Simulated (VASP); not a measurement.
# MnF2 with LDA + U: from relaxation to properties, part 11 of 14

Aim: relax MnF2 with LDA + U, compute its properties on that cell and hold them against experiment. The start is a cell from a database of measured crystal structures.

VASP 6.6.1, plane waves and PAW; the level of theory is named at each step.

Still holding for the runs below: The magnetic order is the lowest of the few collinear ones that converged above; longer or canted patterns were not tried.

So far, gap on the k-mesh (eV): step 2 (magnetic order: ferromagnetic) 2.42; step 8 (relaxing cell and atoms (LDA + U)) 3.46; step 9 (second relaxation) 3.46; step 10 (density, ELF and potential (LDA + U)) 3.46; step 12 (total and projected DOS (LDA + U)) 3.46. The relaxed cell has a = 4.802, c = 3.256 Å (conventional setting).

## Step 13: Zone-centre phonons (LDA + U)

Level of this step: LDA, DFT+U (Mn d 5 eV), spin-polarised from an antiferromagnetic start; plane waves and PAW (Mn_pv, F) (VASP).

Zone-centre modes test whether the atoms sit at a minimum within this cell. IBRION = 6 takes the force constants from differences of forces between displaced cells, so the forces must be tight.

The input, INCAR:

```
SYSTEM = MnF2
PREC = Accurate
ENCUT = 520
EDIFF = 1E-08
NELM = 100
ISMEAR = 0
SIGMA = 0.05
LREAL = .FALSE.
ALGO = Normal
GGA = CA
NBANDS = 36
ISPIN = 2
MAGMOM = 4.654 -4.654 -0.019 0.019 -0.019 0.019
LDAU = .TRUE.
LDAUTYPE = 2
LDAUL = 2 -1
LDAUU = 5 0
LDAUJ = 0 0
LDAUPRINT = 1
LASPH = .TRUE.
LMAXMIX = 4
LORBIT = 11
LWAVE = .FALSE.
LCHARG = .FALSE.
KPAR = 8
IBRION = 6
NFREE = 2
POTIM = 0.015
ISIF = 2
NSW = 1
```

The input, POSCAR:

```
MnF2
1.0
    4.8023731950      0.0000000000      0.0000000000
    0.0000000000      4.8023731950      0.0000000000
    0.0000000000      0.0000000000      3.2560256651
Mn F
2 4
Direct
    0.0000000000      0.0000000000      0.0000000000
    0.5000000000      0.5000000000      0.5000000000
    0.3044539240      0.3044539240      0.0000000000
    0.1955460760      0.8044539240      0.5000000000
    0.6955460760      0.6955460760      0.0000000000
    0.8044539240      0.1955460760      0.5000000000
```

The input, KPOINTS:

```
Automatic mesh
0
Gamma
5 5 7
0 0 0
```

The projector-augmented-wave data sets are Mn_pv and F (LDA family, release 64).

The run is started by

```sh
> mpirun -np 8 vasp_std
```

Output:

```text
[... set-up lines as in an earlier step ...]
 entering main loop
       N       E                     dE             d eps       ncg     rms          rms(c)
DAV:   1     0.704359063299E+03    0.70436E+03   -0.30716E+04  3544   0.171E+03
DAV:   2     0.268999104621E+02   -0.67746E+03   -0.64286E+03  3688   0.504E+02
DAV:   3    -0.382586121717E+02   -0.65159E+02   -0.64525E+02  3732   0.170E+02
DAV:   4    -0.395446746525E+02   -0.12861E+01   -0.12834E+01  3860   0.259E+01
DAV:   5    -0.395608141962E+02   -0.16140E-01   -0.16138E-01  3756   0.305E+00    0.224E+01
DAV:   6    -0.386004853168E+02    0.96033E+00   -0.19168E+01  3948   0.350E+01    0.172E+01
DAV:   7    -0.393973665377E+02   -0.79688E+00   -0.19649E+00  3804   0.150E+01    0.106E+01
DAV:   8    -0.380262974062E+02    0.13711E+01   -0.86808E-01  4276   0.103E+01    0.624E+00
DAV:   9    -0.398022526195E+02   -0.17760E+01   -0.21434E-01  3900   0.715E+00    0.991E-01
DAV:  10    -0.398008493352E+02    0.14033E-02   -0.66310E-02  3688   0.196E+00    0.323E-01
DAV:  11    -0.398036102050E+02   -0.27609E-02   -0.28322E-03  3796   0.378E-01    0.177E-01
DAV:  12    -0.398034783053E+02    0.13190E-03   -0.75507E-04  3764   0.175E-01    0.992E-02
DAV:  13    -0.398034704794E+02    0.78259E-05   -0.10184E-04  3732   0.878E-02    0.655E-02
DAV:  14    -0.398034562439E+02    0.14236E-04   -0.28361E-05  3920   0.370E-02    0.539E-02
DAV:  15    -0.398034590978E+02   -0.28539E-05   -0.79026E-06  3880   0.296E-02    0.119E-02
DAV:  16    -0.398034594299E+02   -0.33204E-06   -0.28495E-06  4100   0.132E-02    0.243E-03
DAV:  17    -0.398034594230E+02    0.68694E-08   -0.36190E-07  3672   0.418E-03    0.201E-03
DAV:  18    -0.398034594224E+02    0.58481E-09   -0.16992E-08  2812   0.188E-03
   1 F= -.39803459E+02 E0= -.39803459E+02  d E =-.381465E-16  mag=    -0.0000
 Found     4 degrees of freedom:
 Finite differences POTIM= 0.01500 DOF=   4
 bond charge predicted
       N       E                     dE             d eps       ncg     rms          rms(c)
DAV:   1    -0.397711474542E+02    0.32312E-01   -0.12024E+00 10812   0.182E+01    0.111E+00
DAV:   2    -0.398003777198E+02   -0.29230E-01   -0.23834E-01  7576   0.252E+00    0.475E-01
DAV:   3    -0.398022268945E+02   -0.18492E-02   -0.73411E-03  8064   0.577E-01    0.119E-01
DAV:   4    -0.398022339863E+02   -0.70918E-05   -0.36727E-04  8908   0.108E-01    0.844E-02
DAV:   5    -0.398022068420E+02    0.27144E-04   -0.29150E-05  9848   0.790E-02    0.484E-02
DAV:   6    -0.398022015073E+02    0.53348E-05   -0.14556E-05 10212   0.639E-02    0.610E-03
DAV:   7    -0.398022018240E+02   -0.31670E-06   -0.50106E-06  7876   0.188E-02    0.314E-03
DAV:   8    -0.398022017832E+02    0.40774E-07   -0.17280E-07  9040   0.430E-03    0.163E-03
DAV:   9    -0.398022017833E+02   -0.11732E-09   -0.14112E-07  9324   0.398E-03    0.879E-04
DAV:  10    -0.398022017763E+02    0.69631E-08   -0.19161E-08  5460   0.186E-03
   2 F= -.39802202E+02 E0= -.39802202E+02  d E =-.388546E-16  mag=    -0.0000
[...]
3 F= -.39802202E+02 E0= -.39802202E+02  d E =-.388642E-16  mag=    -0.0000
[...]
4 F= -.39802441E+02 E0= -.39802441E+02  d E =-.361157E-16  mag=    -0.0000
[...]
5 F= -.39802441E+02 E0= -.39802441E+02  d E =-.360352E-16  mag=    -0.0000
[...]
6 F= -.39802705E+02 E0= -.39802705E+02  d E =-.392233E-13  mag=    -0.0000
[...]
7 F= -.39802780E+02 E0= -.39802780E+02  d E =-.440713E-15  mag=    -0.0000
[...]
8 F= -.39802875E+02 E0= -.39802875E+02  d E =-.428624E-16  mag=    -0.0000
 Finite differences progress:
  Degree of freedom:   4/  4
  Displacement:        1/  2
  Total:               7/  8
 bond charge predicted
       N       E                     dE             d eps       ncg     rms          rms(c)
DAV:   1    -0.397964615030E+02    0.64136E-02   -0.46704E+00  7776   0.120E+01    0.332E-01
DAV:   2    -0.398032385269E+02   -0.67770E-02   -0.72251E-02  8044   0.156E+00    0.221E-01
DAV:   3    -0.398030057677E+02    0.23276E-03   -0.40192E-04  8784   0.167E-01    0.134E-01
DAV:   4    -0.398028701743E+02    0.13559E-03   -0.31514E-04  8448   0.139E-01    0.548E-02
DAV:   5    -0.398028764669E+02   -0.62926E-05   -0.98982E-05  8252   0.626E-02    0.168E-02
DAV:   6    -0.398028756023E+02    0.86460E-06   -0.53842E-06  8392   0.182E-02    0.100E-02
DAV:   7    -0.398028751453E+02    0.45700E-06   -0.73289E-07  8240   0.724E-03    0.544E-03
DAV:   8    -0.398028750599E+02    0.85329E-07   -0.47131E-07  8556   0.516E-03    0.136E-03
DAV:   9    -0.398028750641E+02   -0.41446E-08   -0.93498E-08  8112   0.234E-03
   9 F= -.39802875E+02 E0= -.39802875E+02  d E =-.428045E-16  mag=    -0.0000
 Finite differences progress:
  Degree of freedom:   4/  4
  Displacement:        2/  2
  Total:               8/  8
```

Run time: 2.4 min. Hardware: 8 MPI ranks of Intel Xeon 6975P-C (Granite Rapids), shared host; peak memory 3.9 GiB.

Parts of OUTCAR (step 13):

```text
   NELECT =      54.0000    total number of electrons

atom =   1  type =  1  l = 2

 onsite density matrix

spin component  1

  0.9740 -0.0001 -0.0218 -0.0001 -0.0000
 -0.0001  0.9674  0.0001 -0.0190  0.0000
 -0.0218  0.0001  0.9611  0.0001  0.0000
 -0.0001 -0.0190  0.0001  0.9674 -0.0000
 -0.0000  0.0000  0.0000 -0.0000  0.9484

spin component  2

  0.0503 -0.0001 -0.0277 -0.0001  0.0000
 -0.0001  0.0410  0.0001 -0.0231  0.0000
 -0.0277  0.0001  0.0351  0.0001  0.0000
 -0.0001 -0.0231  0.0001  0.0410 -0.0000
  0.0000  0.0000  0.0000 -0.0000  0.0156

 occupancies and eigenvectors

  o =  0.0140  v =  0.0000  0.0000  0.0000  0.0000  0.0000 -0.6066 -0.0074 -0.7949 -0.0074  0.0000      0.0000  0.0000  0.0000  0.0000  0.0000  0.0000  0.0000  0.0000  0.0000  0.0000
  o =  0.0156  v =  0.0000  0.0000  0.0000  0.0000  0.0000  0.0000 -0.0002  0.0000  0.0002  1.0000      0.0000  0.0000  0.0000  0.0000  0.0000  0.0000  0.0000  0.0000  0.0000  0.0000
  o =  0.0180  v =  0.0000  0.0000  0.0000  0.0000  0.0000 -0.0029  0.7071 -0.0109  0.7071 -0.0000      0.0000  0.0000  0.0000  0.0000  0.0000  0.0000  0.0000  0.0000  0.0000  0.0000
  o =  0.0641  v =  0.0000  0.0000  0.0000  0.0000  0.0000  0.0000  0.7071 -0.0000 -0.7071  0.0002      0.0000  0.0000  0.0000  0.0000  0.0000  0.0000  0.0000  0.0000  0.0000  0.0000
  o =  0.0714  v =  0.0000  0.0000  0.0000  0.0000  0.0000  0.7950 -0.0031 -0.6066 -0.0031 -0.0000      0.0000  0.0000  0.0000  0.0000  0.0000  0.0000  0.0000  0.0000  0.0000  0.0000
  o =  0.9449  v =  0.5980  0.0012  0.8015  0.0012  0.0000  0.0000  0.0000  0.0000  0.0000  0.0000      0.0000  0.0000  0.0000  0.0000  0.0000  0.0000  0.0000  0.0000  0.0000  0.0000
  o =  0.9484  v =  0.0025  0.7071 -0.0039  0.7071  0.0000  0.0000  0.0000  0.0000  0.0000  0.0000      0.0000  0.0000  0.0000  0.0000  0.0000  0.0000  0.0000  0.0000  0.0000  0.0000
  o =  0.9484  v = -0.0000 -0.0003 -0.0000  0.0003  1.0000  0.0000  0.0000  0.0000  0.0000  0.0000      0.0000  0.0000  0.0000  0.0000  0.0000  0.0000  0.0000  0.0000  0.0000  0.0000
  o =  0.9863  v =  0.0000  0.7071 -0.0000 -0.7071  0.0004  0.0000  0.0000  0.0000  0.0000  0.0000      0.0000  0.0000  0.0000  0.0000  0.0000  0.0000  0.0000  0.0000  0.0000  0.0000
  o =  0.9902  v = -0.8015  0.0030  0.5980  0.0030  0.0000  0.0000  0.0000  0.0000  0.0000  0.0000      0.0000  0.0000  0.0000  0.0000  0.0000  0.0000  0.0000  0.0000  0.0000  0.0000

atom =   2  type =  1  l = 2

 onsite density matrix

spin component  1

  0.0503 -0.0005  0.0277 -0.0005  0.0000
 -0.0005  0.0411 -0.0003  0.0231  0.0001
  0.0277 -0.0003  0.0351 -0.0003 -0.0000
 -0.0005  0.0231 -0.0003  0.0411 -0.0001
  0.0000  0.0001 -0.0000 -0.0001  0.0156

spin component  2

  0.9740 -0.0004  0.0218 -0.0004  0.0000
 -0.0004  0.9674 -0.0001  0.0190  0.0001
  0.0218 -0.0001  0.9611 -0.0001  0.0000
 -0.0004  0.0190 -0.0001  0.9674 -0.0001
  0.0000  0.0001  0.0000 -0.0001  0.9484

 occupancies and eigenvectors

  o =  0.0140  v =  0.6066  0.0021 -0.7950  0.0021 -0.0000  0.0000  0.0000  0.0000  0.0000  0.0000      0.0000  0.0000  0.0000  0.0000  0.0000  0.0000  0.0000  0.0000  0.0000  0.0000
  o =  0.0156  v = -0.0000  0.0554  0.0000 -0.0554 -0.9969  0.0000  0.0000  0.0000  0.0000  0.0000      0.0000  0.0000  0.0000  0.0000  0.0000  0.0000  0.0000  0.0000  0.0000  0.0000
  o =  0.0180  v =  0.0000  0.7049 -0.0000 -0.7049  0.0783  0.0000  0.0000  0.0000  0.0000  0.0000      0.0000  0.0000  0.0000  0.0000  0.0000  0.0000  0.0000  0.0000  0.0000  0.0000
  o =  0.0640  v =  0.0866  0.7027  0.0697  0.7027  0.0000  0.0000  0.0000  0.0000  0.0000  0.0000      0.0000  0.0000  0.0000  0.0000  0.0000  0.0000  0.0000  0.0000  0.0000  0.0000
  o =  0.0715  v = -0.7903  0.0786 -0.6025  0.0786 -0.0000  0.0000  0.0000  0.0000  0.0000  0.0000      0.0000  0.0000  0.0000  0.0000  0.0000  0.0000  0.0000  0.0000  0.0000  0.0000
[...]
0.939085  3.863288  1.628013     0.017490    0.074387   -0.000000
      3.340272  3.340272  0.000000     0.030483   -0.078465   -0.000000
      3.863288  0.939085  1.628013     0.017490    0.074387    0.000000

   8 f  =    8.106273 THz    50.933215 2PiTHz  270.396159 cm-1    33.524836 meV
             X         Y         Z           dx          dy          dz
      0.000000  0.000000  0.000000     0.697235    0.087501   -0.000000
      2.401187  2.401187  1.628013    -0.692400   -0.030618    0.000000
      1.462101  1.462101  0.000000     0.074387   -0.017490    0.000000
      0.939085  3.863288  1.628013    -0.078465   -0.030483   -0.000000
      3.340272  3.340272  0.000000     0.074387   -0.017490   -0.000000
      3.863288  0.939085  1.628013    -0.078465   -0.030483    0.000000

   9 f  =    7.917423 THz    49.746634 2PiTHz  264.096793 cm-1    32.743814 meV
             X         Y         Z           dx          dy          dz
      0.000000  0.000000  0.000000     0.000000   -0.000000   -0.000000
      2.401187  2.401187  1.628013    -0.000000    0.000000   -0.000000
      1.462101  1.462101  0.000000     0.000000   -0.000000   -0.081632
      0.939085  3.863288  1.628013     0.000000    0.000000    0.702379
      3.340272  3.340272  0.000000    -0.000000    0.000000    0.081632
      3.863288  0.939085  1.628013    -0.000000   -0.000000   -0.702379

  10 f  =    7.917423 THz    49.746634 2PiTHz  264.096793 cm-1    32.743814 meV
             X         Y         Z           dx          dy          dz
      0.000000  0.000000  0.000000     0.000000   -0.000000   -0.000000
      2.401187  2.401187  1.628013    -0.000000    0.000000   -0.000000
      1.462101  1.462101  0.000000     0.000000   -0.000000   -0.702379
      0.939085  3.863288  1.628013     0.000000    0.000000   -0.081632
      3.340272  3.340272  0.000000     0.000000   -0.000000    0.702379
      3.863288  0.939085  1.628013     0.000000    0.000000    0.081632

  11 f  =    6.386484 THz    40.127465 2PiTHz  213.030189 cm-1    26.412365 meV
             X         Y         Z           dx          dy          dz
      0.000000  0.000000  0.000000    -0.000000   -0.000000    0.000000
      2.401187  2.401187  1.628013    -0.000000    0.000000   -0.000000
      1.462101  1.462101  0.000000     0.353553   -0.353553    0.000000
      0.939085  3.863288  1.628013     0.353553    0.353553   -0.000000
      3.340272  3.340272  0.000000    -0.353553    0.353553   -0.000000
      3.863288  0.939085  1.628013    -0.353553   -0.353553    0.000000

  12 f  =    4.536600 THz    28.504300 2PiTHz  151.324694 cm-1    18.761862 meV
             X         Y         Z           dx          dy          dz
      0.000000  0.000000  0.000000    -0.223817    0.343940   -0.000000
      2.401187  2.401187  1.628013    -0.025250    0.262370    0.000000
      1.462101  1.462101  0.000000     0.419262   -0.381112    0.000000
      0.939085  3.863288  1.628013    -0.212809   -0.121462   -0.000000
      3.340272  3.340272  0.000000     0.419262   -0.381112   -0.000000
      3.863288  0.939085  1.628013    -0.212809   -0.121462   -0.000000

  13 f  =    4.536600 THz    28.504300 2PiTHz  151.324694 cm-1    18.761862 meV
             X         Y         Z           dx          dy          dz
      0.000000  0.000000  0.000000    -0.262370   -0.025250   -0.000000
      2.401187  2.401187  1.628013    -0.343940   -0.223817    0.000000
      1.462101  1.462101  0.000000     0.121462   -0.212809    0.000000
      0.939085  3.863288  1.628013     0.381112    0.419262    0.000000
      3.340272  3.340272  0.000000     0.121462   -0.212809    0.000000
      3.863288  0.939085  1.628013     0.381112    0.419262   -0.000000
    [... 42 further lines ...]
      0.939085  3.863288  1.628013    -0.115197   -0.303074    0.000000
      3.340272  3.340272  0.000000    -0.110400   -0.301284    0.000000
      3.863288  0.939085  1.628013    -0.115197   -0.303074    0.000000

 ELASTIC MODULI CONTR FROM IONIC RELAXATION (kBar)
 Direction    XX          YY          ZZ          XY          YZ          ZX
 --------------------------------------------------------------------------------
 XX         -20.3307     15.5053     22.1424     -0.0000     -0.0000     -0.0000
 YY          15.5053    -20.3307     22.1424      0.0000      0.0000      0.0000
 ZZ          22.1424     22.1424   -203.2128      0.0000     -0.0000     -0.0000
 XY          -0.0000      0.0000     -0.0000    -30.8277      0.0000     -0.0000
 YZ          -0.0000      0.0000     -0.0000      0.0000   -168.6189      0.0000
 ZX          -0.0000      0.0000     -0.0000     -0.0000      0.0000   -168.6187
 --------------------------------------------------------------------------------

[... 11 parts as in an earlier step ...]

[... 12 further parts left out ...]
[key lines of the parts left out:]
E-fermi :   1.7277
```

CONTCAR:

```
MnF2
   1.00000000000000
     4.8023731950000004    0.0000000000000000    0.0000000000000000
     0.0000000000000000    4.8023731950000004    0.0000000000000000
     0.0000000000000000    0.0000000000000000    3.2560256651000001
  Mn              F
     2     4
Direct
     0.0000000000000000    0.0000000000000000    0.0000000000000000
     0.5000000000000000    0.5000000000000000    0.5000000000000000
     0.3044539240000006    0.3044539240000006   -0.0046068432938901
     0.1955460759999994    0.8044539240000006    0.5000000000000000
     0.6955460759999994    0.6955460759999994    0.0000000000000000
     0.8044539240000006    0.1955460759999994    0.5000000000000000
```

The last energy, forces, stress and levels in OUTCAR belong to the last displaced cell, not to the cell of POSCAR.

Numbers from this step:

- bands: 36
- irreducible k-points: 24
- pressure of the cell: -0.002220 GPa
- largest force of the cell: 0.003584 eV/Å

Transverse limit, no LO-TO splitting. Modes at Γ, with each element's share of the kinetic energy:

| mode | frequency (cm⁻¹) | symmetry | Mn % | F % |
| --- | --- | --- | --- | --- |
| 1 | -1.5 | acoustic | 58 | 42 |
| 2 | -1.5 | acoustic | 58 | 42 |
| 3 | -0.5 | acoustic | 59 | 41 |
| 4 | 30.2 | Bg | 0 | 100 |
| 5 | 119.0 | Bu | 72 | 28 |
| 6 | 151.3 | Eu | 24 | 76 |
| 7 | 151.3 | Eu | 24 | 76 |
| 8 | 213.0 | A2g | 0 | 100 |
| 9 | 264.1 | Eg | 0 | 100 |
| 10 | 264.1 | Eg | 0 | 100 |
| 11 | 270.4 | Eu | 97 | 3 |
| 12 | 270.4 | Eu | 97 | 3 |
| 13 | 324.6 | A2u | 41 | 59 |
| 14 | 359.7 | Bu | 28 | 72 |
| 15 | 370.7 | A1g | 0 | 100 |
| 16 | 405.3 | Eu | 20 | 80 |
| 17 | 405.3 | Eu | 20 | 80 |
| 18 | 495.7 | Bg | 0 | 100 |

Displacements in mode 4 (30.2 cm⁻¹), the largest set to 1:
```
Mn1  0.00  0.00  0.00
Mn2  0.00  0.00  0.00
F3  -1.00  1.00  0.00
F4   1.00  1.00  0.00
F5   1.00 -1.00  0.00
F6  -1.00 -1.00  0.00
```

Displacements in mode 8 (213.0 cm⁻¹), the largest set to 1:
```
Mn1  0.00  0.00  0.00
Mn2  0.00  0.00  0.00
F3   1.00 -1.00  0.00
F4   1.00  1.00  0.00
F5  -1.00  1.00  0.00
F6  -1.00 -1.00  0.00
```

The three acoustic modes lie within 1.5 cm⁻¹ of zero, and all others are real. By the characters of their eigenvectors the optical modes sort into (cm⁻¹) Raman active: Bg 30, Eg 264, A1g 371, Bg 496; infrared active: Eu 151, Eu 270, A2u 325, Eu 405; silent: Bu 119, A2g 213, Bu 360. B labels carry no number here, since it depends on the setting of the axes. With a centre of inversion no mode is active in both.

(Part 11 of 14 ends here.)

[Lines on the potential files, build, host, timing and source positions are cut from VASP's logs without a mark.]

[Logs are printed without paths, hosts, clocks, repeated set-up lines and the standing remarks that a program may print on its own settings, such as how far it seeks lower states.]

[Hosts, paths, dates, database ids (printed as entryN), source tags and the programs' standing remarks are cut or masked in the printed files.]

[A measured line is paired with the nearest computed mode of its activity, which favours agreement.]

[In band tables of VASP the shares of atoms and orbitals are scaled to a sum of 1 inside the atoms' spheres.]
